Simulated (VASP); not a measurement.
Computed with rev-vdW-DF2, VASP's PBE PAW potentials (set 64) (plane waves; VASP 6.6.1).

VASP ran on this input.

POSCAR:
```
NbN
1
    0.0000000000     2.1571653965     2.1571653965
    2.1571653965     0.0000000000     2.1571653965
    2.1571653965     2.1571653965     0.0000000000
Nb N
1 1
Direct
  0.0000000000   0.0000000000   0.0000000000
  0.5000000000   0.5000000000   0.5000000000
```

**KPOINTS**
```
K-points
0
Gamma
 14 14 14
```

**INCAR**
```
PARAM2  =  0.7114
GGA  =  MK
ISMEAR  =  1
EDIFF  =  1E-7
LWAVE  =  F
LCHARG  =  F
PREC  =  Accurate
ZAB_VDW  =  -1.8867
LMAXMIX  =  4
SYSTEM  =  NbN
SIGMA  =  0.1   # width (eV)
LREAL  =  F   # projection in real space or not
AGGAC  =  0.0
ALGO  =  Normal   # blocked Davidson
PARAM1  =  0.1234568
LUSE_VDW  =  T
NELM  =  100   # most electronic steps
ISIF  =  2   # forces and stress, cell fixed
ENCUT  =  520   # plane-wave cut-off (eV)
LASPH  =  T
```

POTCAR, in this order: Nb_sv N (PBE.64 set). Program: vasp_std.

The resulting files:

OSZICAR:
```
       N       E                     dE             d eps       ncg     rms          rms(c)
DAV:   1     0.174917145045E+03    0.17492E+03   -0.10577E+04  2720   0.147E+03
DAV:   2    -0.107187792080E+02   -0.18564E+03   -0.17895E+03  3235   0.507E+02
DAV:   3    -0.200894579458E+02   -0.93707E+01   -0.90216E+01  3759   0.988E+01
DAV:   4    -0.206279736117E+02   -0.53852E+00   -0.53618E+00  4088   0.233E+01
DAV:   5    -0.206446754774E+02   -0.16702E-01   -0.16694E-01  3946   0.337E+00    0.137E+01
DAV:   6    -0.172605306675E+02    0.33841E+01   -0.15295E+01  4341   0.392E+01    0.475E+00
DAV:   7    -0.171509747704E+02    0.10956E+00   -0.70217E-01  3831   0.985E+00    0.303E+00
DAV:   8    -0.171431014363E+02    0.78733E-02   -0.16301E-01  3619   0.427E+00    0.956E-01
DAV:   9    -0.171386540626E+02    0.44474E-02   -0.36708E-02  3707   0.186E+00    0.432E-01
DAV:  10    -0.171388632683E+02   -0.20921E-03   -0.22512E-03  3974   0.634E-01    0.179E-01
DAV:  11    -0.171387549089E+02    0.10836E-03   -0.67805E-04  3415   0.262E-01    0.371E-02
DAV:  12    -0.171387537455E+02    0.11634E-05   -0.32881E-05  3489   0.763E-02    0.681E-03
DAV:  13    -0.171387537006E+02    0.44832E-07   -0.17105E-06  4574   0.152E-02    0.521E-03
DAV:  14    -0.171387538162E+02   -0.11555E-06   -0.22293E-07  2353   0.730E-03    0.349E-03
DAV:  15    -0.171387538412E+02   -0.24972E-07   -0.21290E-07  2532   0.525E-03
   1 F= -.17138754E+02 E0= -.17138528E+02  d E =-.676957E-03
```

### OUTCAR
```
------------------------ aborting loop because EDIFF is reached ----------------------------------------
  FORCE on cell =-STRESS in cart. coord.  units (eV):
  Direction    XX          YY          ZZ          XY          YZ          ZX
  --------------------------------------------------------------------------------------
  Total        2.8488818      2.8488818      2.8488818     -0.0000000     -0.0000000      0.0000000
  in kB      227.3550933    227.3550933    227.3550933     -0.0000000     -0.0000000      0.0000000
  external PRESSURE =     227.3550933 kB  Pullay stress =       0.0000000 kB
  volume of cell :       20.08
      direct lattice vectors                 reciprocal lattice vectors
     0.000000000  2.157165396  2.157165396    -0.231785658  0.231785658  0.231785658
     2.157165396  0.000000000  2.157165396     0.231785658 -0.231785658  0.231785658
     2.157165396  2.157165396  0.000000000     0.231785658  0.231785658 -0.231785658
  FREE ENERGIE OF THE ION-ELECTRON SYSTEM (eV)
  ---------------------------------------------------
  free  energy   TOTEN  =       -17.1387538412 eV

  energy  without entropy=      -17.1380768837  energy(sigma->0) =      -17.13852819
```
(Selected blocks of OUTCAR.)

The compound is NbN in the rock salt structure, the cubic δ form, which competes with hexagonal ones. This cell is one point of a volume scan, at 0.94 of the reference volume. VASP warned that the highest band is occupied, so more bands are needed.
